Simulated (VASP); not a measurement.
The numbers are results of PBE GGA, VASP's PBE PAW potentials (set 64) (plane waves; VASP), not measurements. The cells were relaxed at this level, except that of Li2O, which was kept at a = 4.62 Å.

Question: Which of these has an unstable (imaginary) mode at Γ?
(A) Li2O, Fm-3m (225)
(B) CuZn, Pm-3m (221)
(C) Tl, P6_3/mmc (194)
(D) BaTiO3, Pm-3m (221)

Answer: D, BaTiO3, Pm-3m (221). Its optical Γ-point modes are 251i (×3), 169 (×3), 285 (×3), 451 (×3) cm⁻¹.
